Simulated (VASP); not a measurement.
Here is the system:

```xyz
2
Lattice="0.0000 2.9318 2.8743 2.9318 0.0000 2.8743 2.9318 2.9318 0.0000" Properties=species:S:1:pos:R:3 pbc="T T T"
Ge     0.0000     0.0000     0.0000
Ge     1.4659     1.4659     1.4372
```

The numbers are results of PBE GGA, VASP's PBE PAW potentials (set 64) (plane waves; VASP 6.6.1), not measurements. Settings: 480 eV cut-off, 10×10×10 Γ-centred mesh, first-order Methfessel-Paxton smearing of 0.10 eV, potentials Ge_d.

Give the stress tensor in GPa (positive for a compressed cell).

```
-2.38   0.00   0.00
 0.00  -2.38   0.00
 0.00   0.00  -1.12
```
The pressure is its mean diagonal, -1.96 GPa.

The compound is Ge in the diamond structure. This cell was strained or had an atom moved on purpose.
